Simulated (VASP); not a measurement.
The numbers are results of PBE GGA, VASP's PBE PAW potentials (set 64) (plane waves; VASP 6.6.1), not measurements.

The input files of a VASP run:

### INCAR
```
ALGO  =  Fast
EDIFF  =  1E-5
EDIFFG  =  -0.03
ENCUT  =  400
GGA  =  PE
IBRION  =  2
ISIF  =  2
ISMEAR  =  1
ISYM  =  0
LASPH  =  .TRUE.
LCHARG  =  .FALSE.
LMAXMIX  =  6
LREAL  =  Auto
LWAVE  =  .FALSE.
NELM  =  100
NELMIN  =  4
NSW  =  60
PREC  =  Normal
SIGMA  =  0.1
SYSTEM  =  Pt32C
```

File POSCAR:
```
Pt32C
1.0
  7.9334467172   0.0000000000   0.0000000000
  0.0000000000   7.9334467172   0.0000000000
  0.0000000000   0.0000000000   7.9334467172
Pt C
32 1
Cart
  3.9698094694   0.0126379806  -0.0126935147
  5.9507435140   2.0072175536   0.0240621439
  5.9273557131  -0.0177709206   1.9561261567
 -0.0035938514  -0.0285445413  -0.0026180374
  1.9924137420   1.9699144871   0.0107022196
  3.9722371041   3.9378218122   0.0035700510
  5.9354716290   5.9449282975  -0.0131457212
  1.9950873135  -0.0036176517   1.9625284482
  3.9694365974   2.0003789225   1.9716043113
  5.9332026633   3.9599243948   2.0098593913
  3.9956249050   0.0104642162   3.9911821748
  5.9710769379   1.9759518401   3.9419630714
  5.9593989043   0.0035145169   5.9416835178
 -0.0166919719   3.9610509442  -0.0018881603
  1.9693512124   5.9374470573  -0.0025704367
  0.0218883795   1.9885977541   1.9702159581
  1.9698827533   3.9639704526   1.9654717570
  3.9485954329   5.9509339167   1.9582999211
 -0.0009996143  -0.0083697863   3.9793296054
  1.9983400267   1.9949603784   3.9782109894
  3.9590517156   3.9769337045   3.9569969529
  5.9545039677   5.9395097534   3.9633913110
  1.9567370321  -0.0156209566   5.9787168471
  3.9503645915   1.9949841787   5.9592243685
  5.9636829656   3.9652080703   5.9559557885
 -0.0262914424   5.9241347337   1.9650830181
 -0.0211347021   3.9424470116   3.9442161703
  1.9865985256   5.9311320337   3.9941730842
  0.0110274909   1.9858527816   5.9626674844
  1.9690259411   3.9926339956   5.9706802656
  3.9804640883   5.9488870874   5.9708548014
  0.0148593457   5.9598193770   5.9752181971
  1.9914775953   3.9585836423   3.9699284711
```

KPOINTS:
```
Automatic mesh
0
Monkhorst-Pack
2 2 2
0 0 0
```

POTCAR, in this order: Pt C (PBE.64 set). Program: vasp_std.

Output of the run:

File OSZICAR:
```
...
RMM:   6    -0.201877941924E+03    0.94127E-03   -0.40022E-03  1560   0.132E-01    0.171E-01
RMM:   7    -0.201877876568E+03    0.65356E-04   -0.96525E-04  1575   0.616E-02    0.140E-01
RMM:   8    -0.201877743723E+03    0.13284E-03   -0.31749E-04  1595   0.322E-02    0.647E-02
RMM:   9    -0.201877728234E+03    0.15489E-04   -0.13605E-04  1582   0.199E-02    0.383E-02
RMM:  10    -0.201877726048E+03    0.21862E-05   -0.62143E-05  1401   0.150E-02
   3 F= -.20187773E+03 E0= -.20184157E+03  d E =-.598635E+00
       N       E                     dE             d eps       ncg     rms          rms(c)
DAV:   1    -0.201925740316E+03   -0.48012E-01   -0.40164E+01  1552   0.118E+01    0.134E+00
RMM:   2    -0.201970686009E+03   -0.44946E-01   -0.40518E-01  1552   0.175E+00    0.151E+00
RMM:   3    -0.201968672798E+03    0.20132E-02   -0.78421E-02  1555   0.664E-01    0.635E-01
RMM:   4    -0.201967779341E+03    0.89346E-03   -0.17044E-02  1553   0.288E-01    0.651E-01
RMM:   5    -0.201966808744E+03    0.97060E-03   -0.69138E-03  1558   0.177E-01    0.473E-01
RMM:   6    -0.201966113587E+03    0.69516E-03   -0.39025E-03  1552   0.131E-01    0.178E-01
RMM:   7    -0.201965889124E+03    0.22446E-03   -0.87763E-04  1568   0.625E-02    0.847E-02
RMM:   8    -0.201965816018E+03    0.73106E-04   -0.36792E-04  1601   0.327E-02    0.827E-02
RMM:   9    -0.201965751943E+03    0.64075E-04   -0.28065E-04  1552   0.315E-02    0.262E-02
RMM:  10    -0.201965755775E+03   -0.38312E-05   -0.54653E-05  1201   0.135E-02
   4 F= -.20196576E+03 E0= -.20193083E+03  d E =-.880297E-01
       N       E                     dE             d eps       ncg     rms          rms(c)
DAV:   1    -0.201967281203E+03   -0.15293E-02   -0.24874E+00  1632   0.294E+00    0.329E-01
RMM:   2    -0.201970057440E+03   -0.27762E-02   -0.24961E-02  1552   0.434E-01    0.372E-01
RMM:   3    -0.201969937843E+03    0.11960E-03   -0.48408E-03  1556   0.165E-01    0.158E-01
RMM:   4    -0.201969875215E+03    0.62627E-04   -0.10616E-03  1553   0.715E-02    0.159E-01
RMM:   5    -0.201969820508E+03    0.54707E-04   -0.43567E-04  1558   0.444E-02    0.119E-01
RMM:   6    -0.201969776308E+03    0.44201E-04   -0.24269E-04  1548   0.327E-02    0.436E-02
RMM:   7    -0.201969763482E+03    0.12825E-04   -0.55296E-05  1242   0.154E-02    0.214E-02
RMM:   8    -0.201969758336E+03    0.51461E-05   -0.22980E-05   942   0.840E-03
   5 F= -.20196976E+03 E0= -.20193511E+03  d E =-.920323E-01
       N       E                     dE             d eps       ncg     rms          rms(c)
DAV:   1    -0.201975059466E+03   -0.52960E-02   -0.47829E+00  1552   0.407E+00    0.390E-01
RMM:   2    -0.201980728388E+03   -0.56689E-02   -0.48443E-02  1552   0.604E-01    0.559E-01
RMM:   3    -0.201980203699E+03    0.52469E-03   -0.93238E-03  1552   0.228E-01    0.208E-01
RMM:   4    -0.201980027023E+03    0.17668E-03   -0.18858E-03  1561   0.956E-02    0.190E-01
RMM:   5    -0.201980018030E+03    0.89923E-05   -0.79102E-04  1554   0.598E-02    0.174E-01
RMM:   6    -0.201979922082E+03    0.95949E-04   -0.51978E-04  1552   0.477E-02    0.706E-02
RMM:   7    -0.201979887244E+03    0.34838E-04   -0.11971E-04  1580   0.228E-02    0.278E-02
RMM:   8    -0.201979874521E+03    0.12723E-04   -0.54442E-05  1269   0.129E-02    0.257E-02
RMM:   9    -0.201979867769E+03    0.67519E-05   -0.27994E-05   958   0.965E-03
   6 F= -.20197987E+03 E0= -.20194412E+03  d E =-.101094E-01
       N       E                     dE             d eps       ncg     rms          rms(c)
DAV:   1    -0.201980115495E+03   -0.24097E-03   -0.34398E-01  1568   0.109E+00    0.106E-01
RMM:   2    -0.201980525933E+03   -0.41044E-03   -0.34876E-03  1552   0.162E-01    0.152E-01
RMM:   3    -0.201980487910E+03    0.38023E-04   -0.67380E-04  1553   0.612E-02    0.576E-02
RMM:   4    -0.201980475164E+03    0.12746E-04   -0.13919E-04  1564   0.258E-02    0.521E-02
RMM:   5    -0.201980474852E+03    0.31173E-06   -0.59618E-05  1419   0.164E-02
   7 F= -.20198047E+03 E0= -.20194445E+03  d E =-.107165E-01
       N       E                     dE             d eps       ncg     rms          rms(c)
DAV:   1    -0.201981670459E+03   -0.11953E-02   -0.84932E-01  1568   0.173E+00    0.124E-01
RMM:   2    -0.201982541518E+03   -0.87106E-03   -0.84396E-03  1552   0.257E-01    0.124E-01
RMM:   3    -0.201982618748E+03   -0.77229E-04   -0.16189E-03  1564   0.965E-02    0.835E-02
RMM:   4    -0.201982584706E+03    0.34041E-04   -0.32921E-04  1614   0.392E-02    0.462E-02
RMM:   5    -0.201982577055E+03    0.76507E-05   -0.10859E-04  1556   0.222E-02    0.568E-02
RMM:   6    -0.201982555791E+03    0.21264E-04   -0.96845E-05  1552   0.206E-02    0.183E-02
RMM:   7    -0.201982556453E+03   -0.66219E-06   -0.18399E-05   895   0.926E-03
   8 F= -.20198256E+03 E0= -.20194652E+03  d E =-.208160E-02
       N       E                     dE             d eps       ncg     rms          rms(c)
DAV:   1    -0.201982816414E+03   -0.26062E-03   -0.51486E-01  1568   0.134E+00    0.959E-02
RMM:   2    -0.201983344106E+03   -0.52769E-03   -0.51804E-03  1552   0.200E-01    0.915E-02
RMM:   3    -0.201983400260E+03   -0.56154E-04   -0.98537E-04  1564   0.752E-02    0.629E-02
RMM:   4    -0.201983381431E+03    0.18829E-04   -0.20061E-04  1606   0.306E-02    0.401E-02
RMM:   5    -0.201983375316E+03    0.61151E-05   -0.61060E-05  1409   0.166E-02
   9 F= -.20198338E+03 E0= -.20194732E+03  d E =-.290046E-02
       N       E                     dE             d eps       ncg     rms          rms(c)
DAV:   1    -0.201983399925E+03   -0.18494E-04   -0.69591E-02  1632   0.495E-01    0.467E-02
RMM:   2    -0.201983487850E+03   -0.87925E-04   -0.75283E-04  1552   0.739E-02    0.625E-02
RMM:   3    -0.201983477091E+03    0.10759E-04   -0.15402E-04  1553   0.295E-02    0.295E-02
RMM:   4    -0.201983475785E+03    0.13054E-05   -0.34034E-05  1022   0.124E-02
  10 F= -.20198348E+03 E0= -.20194745E+03  d E =-.300093E-02
       N       E                     dE             d eps       ncg     rms          rms(c)
DAV:   1    -0.201983434332E+03    0.42758E-04   -0.82677E-01  1568   0.171E+00    0.132E-01
RMM:   2    -0.201984252405E+03   -0.81807E-03   -0.83699E-03  1552   0.255E-01    0.100E-01
RMM:   3    -0.201984371058E+03   -0.11865E-03   -0.15117E-03  1559   0.941E-02    0.862E-02
RMM:   4    -0.201984320170E+03    0.50888E-04   -0.31669E-04  1589   0.391E-02    0.517E-02
RMM:   5    -0.201984309080E+03    0.11090E-04   -0.10852E-04  1575   0.219E-02    0.513E-02
RMM:   6    -0.201984292985E+03    0.16095E-04   -0.10934E-04  1553   0.216E-02    0.218E-02
RMM:   7    -0.201984291014E+03    0.19711E-05   -0.21356E-05   917   0.101E-02
  11 F= -.20198429E+03 E0= -.20194830E+03  d E =-.815228E-03
       N       E                     dE             d eps       ncg     rms          rms(c)
DAV:   1    -0.201984288497E+03    0.44875E-05   -0.42636E-04  1664   0.396E-02    0.808E-03
RMM:   2    -0.201984289635E+03   -0.11380E-05   -0.71946E-06   796   0.679E-03    0.161E-02
RMM:   3    -0.201984288070E+03    0.15654E-05   -0.21156E-06   796   0.334E-03    0.352E-03
RMM:   4    -0.201984287933E+03    0.13666E-06    0.92443E-49    89   0.131E-03
  12 F= -.20198429E+03 E0= -.20194830E+03  d E =-.812148E-03
       N       E                     dE             d eps       ncg     rms          rms(c)
DAV:   1    -0.201984301633E+03   -0.13563E-04   -0.40961E-01  1568   0.120E+00    0.845E-02
RMM:   2    -0.201984691765E+03   -0.39013E-03   -0.39229E-03  1552   0.177E-01    0.638E-02
RMM:   3    -0.201984749429E+03   -0.57665E-04   -0.71835E-04  1560   0.651E-02    0.562E-02
RMM:   4    -0.201984729068E+03    0.20361E-04   -0.14754E-04  1600   0.266E-02    0.339E-02
RMM:   5    -0.201984724281E+03    0.47865E-05   -0.48116E-05  1182   0.148E-02
  13 F= -.20198472E+03 E0= -.20194864E+03  d E =-.436348E-03
```

**OUTCAR**
```
------------------------ aborting loop because EDIFF is reached ----------------------------------------
  FORCE on cell =-STRESS in cart. coord.  units (eV):
  Direction    XX          YY          ZZ          XY          YZ          ZX
  --------------------------------------------------------------------------------------
  Total       14.5420088     14.4916384     14.5336950     -0.0171750      0.0129946      0.0055508
  in kB       46.6604859     46.4988641     46.6338099     -0.0551088      0.0416953      0.0178108
  external PRESSURE =      46.5977200 kB  Pullay stress =       0.0000000 kB
  volume of cell :      499.33
      direct lattice vectors                 reciprocal lattice vectors
     7.933446717  0.000000000  0.000000000     0.126048619  0.000000000  0.000000000
     0.000000000  7.933446717  0.000000000     0.000000000  0.126048619  0.000000000
     0.000000000  0.000000000  7.933446717     0.000000000  0.000000000  0.126048619
 POSITION                                       TOTAL-FORCE (eV/Angst)
 -----------------------------------------------------------------------------------
      3.97669      0.00068      7.93022         0.004885     -0.008826      0.002387
      5.94869      1.97137      0.00255         0.005880     -0.007727      0.004012
      5.94513      7.93165      1.97289         0.003745      0.001646     -0.004260
      7.92092      7.92922      0.00284        -0.001666      0.005293      0.003705
      1.98202      1.95465      0.00313        -0.004116     -0.008354     -0.000445
      3.98866      3.96315      7.93083         0.008172     -0.001207      0.012289
      5.94488      5.95641      7.93344        -0.002467      0.010679     -0.002850
      1.98699      7.92373      1.95731        -0.005528      0.012562     -0.007450
      3.98803      1.95287      1.95995         0.007892      0.004355     -0.001078
      5.94370      3.96161      1.95853         0.001694      0.004082      0.002749
      3.99223      7.93173      3.97226         0.012970      0.005196     -0.004011
      5.95458      1.95465      3.96424        -0.014096     -0.010229      0.002005
      5.95328      0.00225      5.96058        -0.006615     -0.008862      0.004248
      7.90327      3.96149      0.00700         0.001981     -0.002311     -0.009104
      1.98157      5.97146      7.93140         0.006088      0.002314      0.007714
      7.90890      1.94893      1.95885         0.002477      0.005101     -0.010560
      1.98415      3.96765      1.90517        -0.000574      0.002988     -0.014972
      3.99308      5.97535      1.95719        -0.003259     -0.002466     -0.012363
      7.90997      7.92596      3.96462        -0.016761      0.005759      0.006319
      1.98148      1.89908      3.96680         0.011999     -0.002245      0.007571
      4.04592      3.96469      3.97078        -0.000010      0.000993     -0.005546
      5.94847      5.97386      3.96650         0.004918      0.002397      0.008478
      1.98095      7.93052      5.97961        -0.001144     -0.007697      0.002989
      3.99393      1.95706      5.97540        -0.012801     -0.004450     -0.000319
      5.95346      3.95984      5.97516        -0.002024      0.005159      0.005579
      7.90147      5.97407      1.95493         0.001653     -0.004874     -0.002191
      7.85420      3.96717      3.96189        -0.002504     -0.006228      0.011575
      1.98413      6.02844      3.97198        -0.006945     -0.014908     -0.003994
      7.90967      1.95202      5.97762        -0.005174      0.007272      0.006523
      1.97590      3.96434      6.03244         0.007450      0.004695     -0.013363
      3.99681      5.97506      5.97693        -0.003493     -0.002820      0.008540
      7.89961      5.97290      5.98066         0.010089      0.004866     -0.002834
      1.98383      3.96273      3.96912        -0.002717      0.007844     -0.001343
 -----------------------------------------------------------------------------------
    total drift:                               -0.013557     -0.063468     -0.012034
  FREE ENERGIE OF THE ION-ELECTRON SYSTEM (eV)
  ---------------------------------------------------
  free  energy   TOTEN  =      -201.9847242812 eV

  energy  without entropy=     -201.8764580620  energy(sigma->0) =     -201.94863554

 reached required accuracy - stopping structural energy minimisation
```
(Selected blocks of OUTCAR.)

CONTCAR:
```
Pt32C
   1.00000000000000
     7.9334467171999998    0.0000000000000000    0.0000000000000000
     0.0000000000000000    7.9334467171999998    0.0000000000000000
     0.0000000000000000    0.0000000000000000    7.9334467171999998
  Pt              C
    32     1
Direct
     0.5012556704124075    0.0000862908318472    0.9995929015240042
     0.7498241450083749    0.2484884096938713    0.0003209011865535
     0.7493759883604451    0.9997734222319893    0.2486800534458196
     0.9984209142982852    0.9994678006091261    0.0003576212948257
     0.2498307862159318    0.2463813354850627    0.0003939051625235
     0.5027646830279218    0.4995500608989219    0.9996700101181978
     0.7493437316516243    0.7507977923982394    0.9999986454021679
     0.2504570693227363    0.9987746151587219    0.2467158222267839
     0.5026858697489862    0.2461567378903265    0.2470493355844420
     0.7491948500633845    0.4993560095810581    0.2468698880101335
     0.5032152832304032    0.9997837978553618    0.5006983120584119
     0.7505671378159864    0.2463808870284715    0.4996873537391041
     0.7504025274004135    0.0002830315256699    0.7513223199668340
     0.9961960082878071    0.4993408729861802    0.0008820518961784
     0.2497740008809198    0.7526944160278871    0.9997423621566496
     0.9969052965131361    0.2456600815111310    0.2469102984566446
     0.2500994101284210    0.5001171057125982    0.2401441326299872
     0.5033226491713612    0.7531847942433519    0.2467006099586516
     0.9970413205701305    0.9990556925264688    0.4997346000755582
     0.2497623890901160    0.2393765316885655    0.5000093224204006
     0.5099820943198663    0.4997436223201434    0.5005112511382832
     0.7497968419388855    0.7529961865898729    0.4999717578932225
     0.2496965493562996    0.9996308090216460    0.7537210336619200
     0.5034290841864735    0.2466844523403838    0.7531905848254083
     0.7504257277577061    0.4991327946237843    0.7531609163933359
     0.9959693507140378    0.7530230536135351    0.2464167477872688
     0.9900114244449598    0.5000568913555166    0.4993906585538901
     0.2500971067235098    0.7598765697252059    0.5006626417173938
     0.9970031957016237    0.2460489914345161    0.7534711649429534
     0.2490590606164974    0.4996992292148866    0.7603803233394049
     0.5037920855438609    0.7531476183430608    0.7533838069780634
     0.9957351000270570    0.7528759331997672    0.7538538951208194
     0.2500596474704084    0.4994961623328235    0.5003017703341605
```

OUTCAR:
```
 val. band max:       10.8171931953   @ k =  -0.2500  -0.2500   0.2500

 cond. band min:      10.8216656752   @ k =  -0.2500  -0.2500   0.2500


 Fermi energy:        10.8181091424

 k-point     1 :       0.2500    0.2500    0.2500
  band No.  band energies     occupation
      1      -3.0405      2.00000
      2       1.6233      2.00000
      3       2.5080      2.00000
      4       2.5089      2.00000
      5       2.7825      2.00000
      6       3.2352      2.00000
      7       3.2358      2.00000
      8       3.2372      2.00000
      9       3.8162      2.00000
     10       3.9656      2.00000
     11       3.9660      2.00000
     12       4.1553      2.00000
     13       4.4120      2.00000
     14       4.4140      2.00000
     15       4.4144      2.00000
     16       4.4347      2.00000
     17       4.4360      2.00000
     18       4.5398      2.00000
     19       4.5417      2.00000
     20       4.5678      2.00000
     21       4.7485      2.00000
     22       4.8182      2.00000
     23       4.8184      2.00000
     24       4.8365      2.00000
     25       4.9641      2.00000
     26       4.9652      2.00000
     27       4.9804      2.00000
     28       5.0988      2.00000
     29       5.1194      2.00000
     30       5.1212      2.00000
     31       5.1432      2.00000
     32       5.1443      2.00000
     33       5.2256      2.00000
     34       5.2388      2.00000
     35       5.2396      2.00000
     36       5.3784      2.00000
     37       5.3942      2.00000
     38       5.3946      2.00000
     39       5.5401      2.00000
     40       5.6138      2.00000
     41       5.6159      2.00000
     42       5.7263      2.00000
     43       5.7280      2.00000
     44       5.7689      2.00000
     45       5.7895      2.00000
     46       5.9281      2.00000
     47       5.9288      2.00000
     48       6.0709      2.00000
     49       6.2382      2.00000
     50       6.2390      2.00000
     51       6.2838      2.00000
...
```

At this cut-off the stress carries a Pulay error, which pulls relaxed volumes low. Unless said otherwise, spin-orbit coupling is left out, though it shifts the bands of the heavy elements here.

The cell is a supercell with a defect, built from Pt (fcc): C in an octahedral interstitial site, relaxed at fixed cell as one end of a hop between such sites. The run is not spin-polarised, so no state with unpaired spins was tried.
